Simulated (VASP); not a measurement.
Method: PBE GGA, VASP's PBE PAW potentials (set 64) (plane waves; VASP 6.6.1).

Input for VASP

INCAR:
```
ALGO = Normal
EDIFF = 1E-6
EDIFFG = -0.02
ENCUT = 400
GGA = PE
IBRION = 2
ISIF = 3
ISMEAR = 0
LASPH = .TRUE.
LCHARG = .FALSE.
LMAXMIX = 4
LREAL = Auto
LWAVE = .FALSE.
NELM = 100
NSW = 60
PREC = Accurate
SIGMA = 0.05
SYSTEM = Al6In2As8
```

**POSCAR**
```
Al6In2As8
1.0
 -0.0014103598   5.8401316310   5.8457798616
  5.8401316310  -0.0014103598   5.8457798616
  5.8387212713   5.8387212713   0.0000000000
Al As In
6 8 2
Cart
  5.8387212712   5.8387212712  11.6901174173
  8.7580819069   8.7580819069  11.6901174173
  8.7583049049   5.8384982733   2.9246155302
  5.8389442692   2.9191376377   2.9246155302
  5.8384982733   8.7583049049   2.9246155302
  2.9191376377   5.8389442692   2.9246155302
  1.4596803178   1.4596803178   1.4613383933
  4.3790409535   4.3790409535   1.4613383933
  4.4415163356   1.3972049362   4.3203225235
  7.3608769712   4.3165655719   4.3203225235
  1.3972049362   4.4415163356   4.3203225235
  4.3165655719   7.3608769712   4.3203225235
  4.3790409534   4.3790409534   7.4378767606
  7.2984015891   7.2984015891   7.4378767606
  2.9193606356   2.9193606356   5.8412503526
  5.8387212713   5.8387212713   5.8412503526
```

**KPOINTS**
```
Automatic mesh
0
Gamma
3 3 3
0 0 0
```

POTCAR, in this order: Al As In_d (PBE.64 set). Program: vasp_std.

Output

### OUTCAR
```
 ion  position               nearest neighbor table
   1  1.000  1.000  0.000-   9 2.50  11 2.50   7 2.53   8 2.53
   2  1.000  1.000  0.500-  10 2.50  12 2.50   8 2.53   7 2.53
   3  0.000  0.500  1.000-  13 2.46  10 2.49   9 2.49   7 2.53
   4  0.000  0.500  0.500-  14 2.46   9 2.49  10 2.49   8 2.53
   5  0.500  0.000  1.000-  13 2.46  12 2.49  11 2.49   7 2.53
   6  0.500  0.000  0.500-  14 2.46  11 2.49  12 2.49   8 2.53
   7  0.125  0.125  0.125-   1 2.53   2 2.53   3 2.53   5 2.53
   8  0.125  0.125  0.625-   2 2.53   1 2.53   4 2.53   6 2.53
   9  0.109  0.630  0.130-   4 2.49   3 2.49   1 2.50  15 2.64
  10  0.109  0.630  0.630-   3 2.49   4 2.49   2 2.50  16 2.64
  11  0.630  0.109  0.130-   6 2.49   5 2.49   1 2.50  15 2.64
  12  0.630  0.109  0.630-   5 2.49   6 2.49   2 2.50  16 2.64
  13  0.636  0.636  0.114-   3 2.46   5 2.46  15 2.61  16 2.61
  14  0.636  0.636  0.614-   4 2.46   6 2.46  16 2.61  15 2.61
  15  0.500  0.500  0.000-  13 2.61  14 2.61   9 2.64  11 2.64
  16  0.500  0.500  0.500-  14 2.61  13 2.61  10 2.64  12 2.64
  LATTYP: Found a body centered orthorhombic cell.
 ALAT       =     8.2571988088
 B/A-ratio  =     1.0004831057
 C/A-ratio  =     1.4159232439
 Subroutine PRICEL returns following result:
  LATTYP: Found a base centered orthorhombic cell.
 ALAT       =     8.2611879086
 B/A-ratio  =     1.4152395337
 C/A-ratio  =     0.4997585638
 Subroutine GETGRP returns: Found  4 space group operations
The static configuration has the point symmetry C_2v.
The dynamic configuration has the point symmetry C_2v.
 Subroutine INISYM returns: Found  4 space group operations
 Subroutine IBZKPT returns following result:
 Found      8 irreducible k-points:

 Following reciprocal coordinates:
            Coordinates               Weight
  0.000000  0.000000  0.000000      1.000000
  0.333333  0.000000  0.000000      4.000000
  0.333333  0.333333  0.000000      2.000000
 -0.333333  0.333333  0.000000      2.000000
  0.000000  0.000000  0.333333      4.000000
  0.333333 -0.000000  0.333333      4.000000
 -0.333333  0.000000  0.333333      8.000000
 -0.333333 -0.333333  0.333333      2.000000
   k-points           NKPTS =      8   k-points in BZ     NKDIM =      8   number of bands    NBANDS=     51
   number of dos      NEDOS =    301   number of ions     NIONS =     16
   total plane-waves  NPLWV = 157464
   dimension x,y,z NGX =    54 NGY =   54 NGZ =   54
   dimension x,y,z NGXF=   108 NGYF=  108 NGZF=  108
   ions per type =               6   8   2
   PREC   = accura    normal or accurate (medium, high low for compatibility)
   ISTART =      0    job   : 0-new  1-cont  2-samecut
   ICHARG =      2    charge: 1-file 2-atom 10-const
   ISPIN  =      1    spin polarized calculation?
   LNONCOLLINEAR =      F non collinear calculations
   LSORBIT =      F    spin-orbit coupling
   INIWAV =      1    electr: 0-lowe 1-rand  2-diag
   ENCUT  =  400.0 eV  29.40 Ry    5.42 a.u.  13.48 13.48 13.47*2*pi/ulx,y,z
   NELM   =    100;   NELMIN=  2; NELMDL= -5     # of ELM steps
   EDIFF  = 0.1E-05   stopping-criterion for ELM
   LREAL  =      T    real-space projection
   NLSPLINE    = F    spline interpolate recip. space projectors
   LMAXMIX     =    4 max onsite mixed and CHGCAR
   VOSKOWN=      0    Vosko Wilk Nusair interpolation
   EDIFFG = -.2E-01   stopping-criterion for IOM
   NSW    =     60    number of steps for IOM
   NBLOCK =      1;   KBLOCK =     60    inner block; outer block
   IBRION =      2    ionic relax: 0-MD 1-quasi-New 2-CG
   NFREE  =      1    steps in history (QN), initial steepest desc. (CG)
   ISIF   =      3    stress and relaxation
   ISYM   =      2    0-nonsym 1-usesym 2-fastsym
   TEIN   =    0.0    initial temperature
   TEBEG  =    0.0;   TEEND  =   0.0 temperature during run
   SMASS  =  -3.00    Nose mass-parameter (am)
   PSTRESS=    0.0 pullay stress
   NELECT =      84.0000    total number of electrons
...
```

### OSZICAR
```
       N       E                     dE             d eps       ncg     rms          rms(c)
DAV:   1     0.480650760293E+03    0.48065E+03   -0.28460E+04   816   0.119E+03
DAV:   2    -0.592988494343E+01   -0.48658E+03   -0.46678E+03   912   0.283E+02
DAV:   3    -0.705086168447E+02   -0.64579E+02   -0.63777E+02  1032   0.117E+02
DAV:   4    -0.731733671117E+02   -0.26648E+01   -0.26531E+01   984   0.267E+01
DAV:   5    -0.733113644185E+02   -0.13800E+00   -0.13790E+00  1288   0.621E+00    0.101E+01
DAV:   6    -0.715847457594E+02    0.17266E+01   -0.35131E+00  1176   0.133E+01    0.593E+00
DAV:   7    -0.713875988944E+02    0.19715E+00   -0.18681E+00  1256   0.477E+00    0.191E+00
DAV:   8    -0.713825530188E+02    0.50459E-02   -0.13918E-01  1168   0.243E+00    0.113E+00
DAV:   9    -0.713887075894E+02   -0.61546E-02   -0.16938E-02  1192   0.940E-01    0.244E-01
DAV:  10    -0.713891672884E+02   -0.45970E-03   -0.33786E-03  1256   0.419E-01    0.150E-01
DAV:  11    -0.713896330465E+02   -0.46576E-03   -0.10408E-03  1008   0.139E-01    0.911E-02
DAV:  12    -0.713896369759E+02   -0.39293E-05   -0.54911E-05  1000   0.356E-02    0.380E-02
DAV:  13    -0.713896421783E+02   -0.52024E-05   -0.99636E-06   896   0.130E-02    0.166E-02
DAV:  14    -0.713896445976E+02   -0.24193E-05   -0.60102E-06   872   0.124E-02    0.587E-03
DAV:  15    -0.713896452438E+02   -0.64627E-06   -0.65273E-07   664   0.470E-03
   1 F= -.71389645E+02 E0= -.71389645E+02  d E =-.713896E+02
       N       E                     dE             d eps       ncg     rms          rms(c)
DAV:   1    -0.713899900091E+02   -0.34541E-03   -0.60912E-02   919   0.777E-01    0.744E-02
DAV:   2    -0.713901553459E+02   -0.16534E-03   -0.19366E-03  1184   0.222E-01    0.241E-02
DAV:   3    -0.713901508988E+02    0.44471E-05   -0.40399E-05  1042   0.298E-02    0.188E-02
DAV:   4    -0.713901467520E+02    0.41468E-05   -0.86973E-06  1024   0.144E-02    0.666E-03
DAV:   5    -0.713901463207E+02    0.43130E-06   -0.28381E-06   791   0.849E-03
   2 F= -.71390146E+02 E0= -.71390146E+02  d E =-.501077E-03
       N       E                     dE             d eps       ncg     rms          rms(c)
DAV:   1    -0.713901712957E+02   -0.24544E-04   -0.21937E-02   903   0.466E-01    0.450E-02
DAV:   2    -0.713902324811E+02   -0.61185E-04   -0.71226E-04  1192   0.134E-01    0.141E-02
DAV:   3    -0.713902308330E+02    0.16482E-05   -0.14415E-05  1029   0.178E-02    0.114E-02
DAV:   4    -0.713902292601E+02    0.15728E-05   -0.31310E-06   818   0.892E-03    0.397E-03
DAV:   5    -0.713902291017E+02    0.15849E-06   -0.12755E-06   607   0.601E-03
   3 F= -.71390229E+02 E0= -.71390229E+02  d E =-.583858E-03
```

OUTCAR:
```
------------------------ aborting loop because EDIFF is reached ----------------------------------------
  FORCE on cell =-STRESS in cart. coord.  units (eV):
  Direction    XX          YY          ZZ          XY          YZ          ZX
  --------------------------------------------------------------------------------------
  Total       -0.0134067     -0.0134067     -0.0425045     -0.1058451      0.0000000      0.0000000
  in kB       -0.0538667     -0.0538667     -0.1707787     -0.4252752      0.0000000      0.0000000
  external PRESSURE =      -0.0928374 kB  Pullay stress =       0.0000000 kB
  volume of cell :      398.76
      direct lattice vectors                 reciprocal lattice vectors
    -0.000513078  5.840891258  5.844174777    -0.085595855  0.085595855  0.085555278
     5.840891258 -0.000513078  5.844174777     0.085595855 -0.085595855  0.085555278
     5.840378180  5.840378180  0.000000000     0.085610894  0.085610894 -0.085555278
 POSITION                                       TOTAL-FORCE (eV/Angst)
 -----------------------------------------------------------------------------------
      5.84038      5.84038     11.68802        -0.000000     -0.000000      0.005651
      8.76057      8.76057     11.68802        -0.000000     -0.000000      0.005651
      8.75779      5.84315      2.92361        -0.004846      0.004846      0.003459
      5.83760      2.92296      2.92361        -0.004846      0.004846      0.003459
      5.84315      8.75779      2.92361         0.004846     -0.004846      0.003459
      2.92296      5.83760      2.92361         0.004846     -0.004846      0.003459
      1.46009      1.46009      1.46103         0.000000      0.000000     -0.007816
      4.38028      4.38028      1.46103         0.000000      0.000000     -0.007816
      4.44206      1.39831      4.32019         0.003790     -0.003790     -0.006885
      7.36225      4.31850      4.32019         0.003790     -0.003790     -0.006885
      1.39831      4.44206      4.32019        -0.003790      0.003790     -0.006885
      4.31850      7.36225      4.32019        -0.003790      0.003790     -0.006885
      4.38028      4.38028      7.43659        -0.000000     -0.000000      0.002201
      7.30047      7.30047      7.43659        -0.000000     -0.000000      0.002201
      2.92019      2.92019      5.83599        -0.000000     -0.000000      0.006817
      5.84038      5.84038      5.83599        -0.000000     -0.000000      0.006817
 -----------------------------------------------------------------------------------
    total drift:                                0.000001      0.000001      0.030370
  FREE ENERGIE OF THE ION-ELECTRON SYSTEM (eV)
  ---------------------------------------------------
  free  energy   TOTEN  =       -71.3902291017 eV

  energy  without entropy=      -71.3902291016  energy(sigma->0) =      -71.39022910

 reached required accuracy - stopping structural energy minimisation
```
(Selected blocks of OUTCAR.)

File CONTCAR:
```
Al6In2As8
   1.00000000000000
    -0.0005130781161065    5.8408912576157679    5.8441747767646088
     5.8408912576157679   -0.0005130781161065    5.8441747767646088
     5.8403781795996625    5.8403781795996625    0.0000000000000274
  Al              As              In
     6     8     2
Direct
     0.9999715639194593    0.9999715639194593    0.0000284360805407
     0.9999715639194593    0.9999715639194593    0.5000284360805407
     0.0006496194094212    0.4996114760300219    0.9998694522802819
     0.0006496194094212    0.4996114760300219    0.4998694522802820
     0.4996114760300219    0.0006496194094212    0.9998694522802819
     0.4996114760300219    0.0006496194094212    0.4998694522802820
     0.1249986212133516    0.1249986212133516    0.1250013787866484
     0.1249986212133516    0.1249986212133516    0.6250013787866484
     0.1090823767450004    0.6301470081797547    0.1303853075876270
     0.1090823767450004    0.6301470081797547    0.6303853075876270
     0.6301470081797547    0.1090823767450004    0.1303853075876270
     0.6301470081797547    0.1090823767450004    0.6303853075876270
     0.6362398097858692    0.6362398097858692    0.1137601902141306
     0.6362398097858692    0.6362398097858692    0.6137601902141308
     0.4992995247171287    0.4992995247171287    0.0007004752828713
     0.4992995247171287    0.4992995247171287    0.5007004752828713
```
